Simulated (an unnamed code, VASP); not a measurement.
## ZnS: VASP beside the unnamed code

One calculation is typed for both programs; each brings its own data sets. How far apart do they land? The cell is generated by rule, not measured, and may not be a known phase. Of the first pair: The structure shown is the start of the unnamed-code relaxation below; VASP solves that cell, so the two are compared at the walk's first step.

Method: plane waves, with VASP 6.6.1 beside it; LDA, in the unnamed code.

## (1) Set-up

Symmetry: R3m, No. 160, trigonal system. Conventional cell: a = 4.002 Å, b = 4.002 Å, c = 9.185 Å, α = 90.00°, β = 90.00°, γ = 120.00°. Zn has 4 S at 2.30 to 2.43 Å nearest. Nearest to S lie 4 Zn at 2.30 to 2.43 Å. Farther neighbours and most contacts between anions are not listed.

## (2) the unnamed code: relaxation, LDA

The unnamed code runs on its default PAW (the set named soft_2) files.

The two programs are compared at the cell with which this relaxation starts, whose forces are those of its first step.

input.yaml

```yaml
crystal:
  lattice:
    - [4.002, 0.0, 0.0]
    - [-2.001, 3.4658336659, 0.0]
    - [0.0, 0.0, 9.1854501667]
  atoms:
    - { symbol: Zn, position: [0.0, 0.0, 0.0] }
    - { symbol: S, position: [0.0, 0.0, 0.25] }
    - { symbol: Zn, position: [0.3333333333, 0.6666666667, 0.3333333333] }
    - { symbol: S, position: [0.3333333333, 0.6666666667, 0.5833333333] }
    - { symbol: Zn, position: [0.6666666667, 0.3333333333, 0.6666666667] }
    - { symbol: S, position: [0.6666666667, 0.3333333333, 0.9166666667] }
kpoints:
  mp_grid: { grid: [8, 8, 4] }
scf:
  occupations: { method: fixed }
  max_iter: 120
hamiltonian:
  xc: lda
output: {}
relax:
  f_tol: 0.01
  max_steps: 40
  cell: { fix: [a, b, angles] }
```

The run is started by

```
dft run input.yaml --threads 4 --pin off --max-ram 10240MiB --backend cpu --events-out ev --progress --plain --runs-dir out
```

Numbers of over 12 decimals in the logs are rounded to 6 here.

What it wrote:

```text
Engine: dft, x86_64-unknown-linux-gnu
Pseudopotentials: kind: paw
Pseudopotential: Zn, paw, valence charge 12, recommended cutoff 420 eV (normal), Zn.paw
Pseudopotential: S, paw, valence charge 6, recommended cutoff 420 eV (normal), S.paw
Functional definition: SPW92
  exchange = slater_x
  correlation = pw_c
Crystal: 6 atoms, lattice volume = 127.405 Å³
Basis set: ecut = 420 eV, 2551 PW (Γ)
Bands: 33, of which v1, the nominal top of the filled ones, is band 27 counted from 1 (26 counted from 0)
Symmetry: 18 space group operations
Space group: R3m (ITA 160), of the structure as read, at distance tolerance 5.0e-5 Å
k-points: 35 of 256 (time reversal used)
Non-local potential: Zn, projectors of the file, l = 0: 2, l = 1: 2, l = 2: 3, l = 3: 1
Non-local potential: S, projectors of the file, l = 0: 2, l = 1: 2, l = 2: 2
PAW form: soft (Blöchl's): semilocal exchange-correlation on the pseudo side does not see the compensation charge
PAW frozen core: Zn, regenerated for the run's functional, and the local potential with it (the file was generated under x = pbe(κ = 0.804, μ = 0.219515), c = pbe(β = 0.066725))
PAW frozen core: S, regenerated for the run's functional, and the local potential with it (the file was generated under x = pbe(κ = 0.804, μ = 0.219515), c = pbe(β = 0.066725))
PAW one-centre angular grid: Zn, 590 points (default); XC on 64 Gauss nodes
PAW one-centre angular grid: S, 110 points (default); XC on 64 Gauss nodes
Initial density: superposition of atomic densities (neutral atoms: chi_scale 0, normalization atom), corrected by the library's trained network
Initial wavefunctions: pseudopotential atomic-orbital guess
Functional: x = slater, c = lda
SCF iter   1: F=—  HF=-12351.741024 eV  |F-HF|=—  |Δ(HF+E_count)|=         —  Δρ=7.18e-3  dr2=7.14e-2  ethr=1.77e-3  ⟨swp⟩=5.1  Hψ=4203  notcnv=0  defer=115
preconditioner: auto → Resta (q_TF=auto, 2.365 Å⁻¹)  ε∞=6.6  [insulator: Δε(μ)=1.349 eV  Ē_g=10.195 eV  n_scr=36 (ndim 8)  ℏωp=24.2 eV  f_vac=0.044  ε∞_Penn≈6.6]
SCF iter   2: F=—  HF=-12351.723522 eV  |F-HF|=—  |Δ(HF+E_count)|=   1.75e-2  Δρ=3.22e-3  dr2=1.58e-2  ethr=1.32e-4  ⟨swp⟩=3.0  Hψ=2411  notcnv=0  defer=131
SCF iter   3: F=—  HF=-12351.719938 eV  |F-HF|=—  |Δ(HF+E_count)|=   3.58e-3  Δρ=1.86e-3  dr2=2.43e-3  ethr=2.93e-5  ⟨swp⟩=2.0  Hψ=1981  notcnv=0  defer=96
automatic band count: iteration 3 solves 32 bands in place of 33: the levels show a gap, and the empty bands left out lie too high to hold charge; the band table lists the bands solved (type scf.n_extra_bands for more)
SCF iter   4: F=—  HF=-12351.718760 eV  |F-HF|=—  |Δ(HF+E_count)|=   1.18e-3  Δρ=4.89e-4  dr2=2.62e-4  ethr=4.50e-6  ⟨swp⟩=2.0  Hψ=2017  notcnv=0  defer=97
SCF iter   5: F=—  HF=-12351.718749 eV  |F-HF|=—  |Δ(HF+E_count)|=   1.06e-5  Δρ=1.02e-4  dr2=1.95e-5  ethr=4.85e-7  ⟨swp⟩=2.0  Hψ=2044  notcnv=0  defer=31
SCF iter   6: F=—  HF=-12351.718754 eV  |F-HF|=—  |Δ(HF+E_count)|=   5.24e-6  Δρ=2.92e-5  dr2=1.19e-6  ethr=3.60e-8  ⟨swp⟩=2.0  Hψ=1800  notcnv=0  defer=23
SCF iter   7: F=-12351.718755 eV  HF=-12351.718755 eV  |F-HF|=1.82e-8  |Δ(HF+E_count)|=   4.62e-7  Δρ=4.31e-6  dr2=2.22e-8  ethr=1.85e-10  ⟨swp⟩=2.7  Hψ=4489  notcnv=0
SCF 1 converged in 7 iterations: F = -12351.718755 eV  dr2 = 2.22e-8
  greatest PAW one-centre occupation: 0.984 electrons in one spin orbital (limit 2), on the Zn atom at site 4 (counted from 0), in its partial waves of l = 2
relax step   1: F+E_penalty+E_count = -12351.71875487 eV  Δ(F+E_penalty+E_count) = +0.000e0 eV  max|allowed force component| = 2.676e-1 eV/Å  Δτ_max = 0.0000 Å  P = -8.140 GPa  Ω = 127.405 Å³  fix = [a, b, alpha, beta, gamma]  reactions: a -10.454, b -10.454 GPa  (7 SCF iters, dr2 threshold 1.00e-7 eV, accepted)
[...]
relax step   3: F+E_penalty+E_count = -12351.81598704 eV  Δ(F+E_penalty+E_count) = -6.709e-3 eV  max|allowed force component| = 7.768e-2 eV/Å  Δτ_max = 0.0121 Å  P = -6.205 GPa  Ω = 122.078 Å³  energy of the carried Pulay correction = +1.216e-3 eV  fix = [a, b, alpha, beta, gamma]  reactions: a -9.561, b -9.561 GPa  (6 SCF iters, dr2 threshold 6.00e-7 eV, accepted)
[...]
relax step   4: F+E_penalty+E_count = -12351.81739755 eV  Δ(F+E_penalty+E_count) = -1.411e-3 eV  max|allowed force component| = 4.768e-3 eV/Å  Δτ_max = 0.0063 Å  P = -6.374 GPa  Ω = 122.172 Å³  energy of the carried Pulay correction = +1.194e-3 eV  fix = [a, b, alpha, beta, gamma]  reactions: a -9.533, b -9.533 GPa  (5 SCF iters, dr2 threshold 6.00e-7 eV, accepted)
[...]
relax step   5: F+E_penalty+E_count = -12351.81741361 eV  Δ(F+E_penalty+E_count) = -1.607e-5 eV  max|allowed force component| = 1.941e-6 eV/Å  Δτ_max = 0.0002 Å  P = -6.353 GPa  Ω = 122.140 Å³  energy of the carried Pulay correction = +1.202e-3 eV  fix = [a, b, alpha, beta, gamma]  reactions: a -9.529, b -9.529 GPa  (3 SCF iters, dr2 threshold 8.26e-9 eV, accepted)
[...]
relax step   6: F+E_penalty+E_count = -12351.81621559 eV  Δ(F+E_penalty+E_count) = +1.198e-3 eV  max|allowed force component| = 3.077e-4 eV/Å  Δτ_max = 0.0000 Å  P = -6.354 GPa  Ω = 122.140 Å³  fix = [a, b, alpha, beta, gamma]  reactions: a -9.530, b -9.530 GPa  stress off target by 1.17e-3 GPa on what of the cell is left free  SCF on the basis re-selected at this cell (its energy is not comparable with the rows above)  (5 SCF iters)
basis re-selected at this cell: Δ(F+E_penalty+E_count) = +1.198e-3 eV, ΔP = -0.001 GPa vs the last step (what re-selecting the basis moved, of the pressure what is left beyond the Pulay correction that the steps carried, after the strain that the cell walked since its last selection, with what the two solves' SCF thresholds leave and, on support functions, any second-order correction that the steps lacked; it is no measure of the basis error at this ecutwfc). The dense FFT grid was sized anew with the basis: this SCF ran on 27×27×60 points, the steps before it on 27×27×64, so part of this shift can come from that change (see relax.cell in the input reference). [rest of the remark cut]
SCF converged after 5 iterations
Free energy (F): -12351.816216 eV
Harris-Foulkes:  -12351.816216 eV  (|F-HF|=5.46e-11)
Internal energy: -12351.816216 eV  (E = F + TS)
E sigma→0 (E₀):  -12351.816216 eV
Fermi energy:    5.331470 eV
--- Per-component energies (eV) ---
  E_band       = -20.658596
  E_kinetic    = 713.155707
  E_local      = -6196.177561  (includes V_loc(G=0)·N_el)
  E_nonlocal   = 1940.189916
  E_hartree    = 2578.805724
  E_xc         = -693.071712
  E_vxc        = -420.996499  (∫ρ·V_xc dr)
  E_paw        = -6977.354829  (= ΣΔE_a)
  E_vpaw       = -1214.440603  (= ΣTr[D̂ρ^β])
  E_aug_tail   = -0.001087  (compensation charges beyond the density's cutoff)
  E_ewald      = -3722.493391
  E_core_change = 5.131017  (= ΣΔE_core)
  E_smearing   = -0.000000  (= −TS)
  E_closure    = 0.000000  (closes the sum)
  Σ components = -12351.816216   (vs F -12351.816216, Δ=0.00e0)
--- Forces (eV/Å), atoms counted from 1 ---
  atom   1  Zn     0.00000000     0.00000000    -0.00030779
  atom   2  S     -0.00000000    -0.00000000     0.00030760
  atom   3  Zn     0.00000000     0.00000000    -0.00030779
  atom   4  S     -0.00000000    -0.00000000     0.00030760
  atom   5  Zn     0.00000000     0.00000000    -0.00030779
  atom   6  S     -0.00000000    -0.00000000     0.00030760
  max |Σ_I F_I| component: 5.63e-7 eV/Å
--- Stress (GPa, compression-positive) ---
       -9.530433       0.000000       0.000000
        0.000000      -9.530433       0.000000
        0.000000       0.000000      -0.001168
  P = ⅓ Tr σ = -6.3540 GPa (-63.540 kbar)
--- Relaxed structure (5 steps of the walk, 5 accepted, 1 SCFs on fresh bases) ---
  F+E_penalty+E_count = -12351.81621559 eV   max|allowed force component| = 3.077e-4 eV/Å   (the final SCF, on the basis selected at the relaxed cell)
  cell:  # Å, volume = 122.1399 Å³
    - [4.002000, 0, 0]
    - [-2.001000, 3.465834, 0]
    - [0, 0, 8.805882]
  atoms:
    - { symbol: Zn, position: [0, 0, -0.00563675] }
    - { symbol: S, position: [0, 0, 0.255637] }
    - { symbol: Zn, position: [0.333333, 0.666667, 0.327697] }
    - { symbol: S, position: [0.333333, 0.666667, 0.588970] }
    - { symbol: Zn, position: [0.666667, 0.333333, 0.661030] }
    - { symbol: S, position: [0.666667, 0.333333, 0.922303] }
```

Elapsed: 13 s, on 4 threads of Intel Xeon Platinum 8259CL at 2.50GHz (Skylake/Cascade Lake), shared host; peak memory 0.51 GiB.

## (3) VASP: single point, LDA, start cell, pair 1

The same cell, functional (in two slightly different forms) and mesh now go to VASP, with its own data sets.

Lines of VASP's logs that name or quote its potential files are left out.

INCAR

```
SYSTEM = ZnS
PREC = Accurate
ENCUT = 400
EDIFF = 1E-06
NELM = 120
ISMEAR = 0
SIGMA = 0.01
LREAL = .FALSE.
ALGO = Normal
GGA = PW92
NBANDS = 33
LORBIT = 11
LWAVE = .FALSE.
LCHARG = .FALSE.
ISIF = 2
LASPH = .TRUE.
GGA_COMPAT = .FALSE.
EFERMI = MIDGAP
KPAR = 2
```

POSCAR

```
ZnS
1.0
    4.0020000000      0.0000000000      0.0000000000
   -2.0010000000      3.4658340000      0.0000000000
    0.0000000000      0.0000000000      9.1854500000
Zn S
3 3
Direct
    0.0000000000      0.0000000000      0.0000000000
    0.3333333333      0.6666666667      0.3333333333
    0.6666666667      0.3333333333      0.6666666667
    0.0000000000      0.0000000000      0.2500000181
    0.3333333333      0.6666666667      0.5833333515
    0.6666666667      0.3333333333      0.9166666848
```

KPOINTS

```
Automatic mesh
0
Gamma
8 8 4
0 0 0
```

The projector-augmented-wave data sets are Zn and S (LDA family, release 64).

The run is started by

```
mpirun -np 2 vasp_std
```

What it wrote:

```text
[banner, memory and clock lines left out]
running    2 mpi-ranks, on    1 nodes
 distrk:  each k-point on    1 cores,    2 groups
 distr:  one band on    1 cores,    1 groups

 POSCAR found type information on POSCAR ZnS
 POSCAR found :  2 types and       6 ions
|                                                                             |
|               ----> ADVICE to this user running VASP <----                  |
|                                                                             |
|     You enforced a specific xc type in the INCAR file but a different       |
|     [... a line on the potential file left out ...]
|     I HOPE YOU KNOW WHAT YOU ARE DOING!                                     |
|                                                                             |

 LDA part: xc-table for (Slater(with rela. corr.)+PW92), standard interpolation
 POSCAR, INCAR and KPOINTS ok, starting setup
 FFT: planning ... GRIDC
 FFT: planning ... GRID_SOFT
 FFT: planning ... GRID
 WAVECAR not read
 entering main loop
       N       E                     dE             d eps       ncg     rms          rms(c)
DAV:   1     0.355629905869E+03    0.35563E+03   -0.22131E+04  2310   0.161E+03
DAV:   2     0.146209231701E+02   -0.34101E+03   -0.33187E+03  2417   0.364E+02
DAV:   3    -0.241856993295E+02   -0.38807E+02   -0.38521E+02  2723   0.126E+02
DAV:   4    -0.253143499600E+02   -0.11287E+01   -0.11262E+01  2768   0.219E+01
DAV:   5    -0.253348951581E+02   -0.20545E-01   -0.20538E-01  2797   0.295E+00    0.106E+01
DAV:   6    -0.240499845764E+02    0.12849E+01   -0.30125E+00  3376   0.421E+01    0.828E+00
DAV:   7    -0.240691576454E+02   -0.19173E-01   -0.24801E+00  2513   0.774E+00    0.325E+00
DAV:   8    -0.240341507903E+02    0.35007E-01   -0.18356E-01  2976   0.397E+00    0.824E-01
DAV:   9    -0.240329903144E+02    0.11605E-02   -0.23861E-02  3078   0.233E+00    0.275E-01
DAV:  10    -0.240331701436E+02   -0.17983E-03   -0.17587E-03  2698   0.331E-01    0.161E-01
DAV:  11    -0.240332100919E+02   -0.39948E-04   -0.10718E-04  3436   0.961E-02    0.669E-02
DAV:  12    -0.240331975483E+02    0.12544E-04   -0.41205E-05  2856   0.121E-01    0.100E-02
DAV:  13    -0.240331981633E+02   -0.61494E-06   -0.71109E-06  2791   0.163E-02
   1 F= -.24033198E+02 E0= -.24033198E+02  d E =0.000000E+00
```

(Part 1 of 2 ends here.)

[Lines on the potential files, build, host, timing and source positions are cut from VASP's logs without a mark.]

[Logs are printed without paths, hosts, clocks, repeated set-up lines and the standing remarks that a program may print on its own settings, such as how far it seeks lower states.]

[Hosts, paths, dates, database ids (printed as entryN), source tags and the programs' standing remarks are cut or masked in the printed files.]

[VASP runs that did not converge can be left out without a line of their own.]
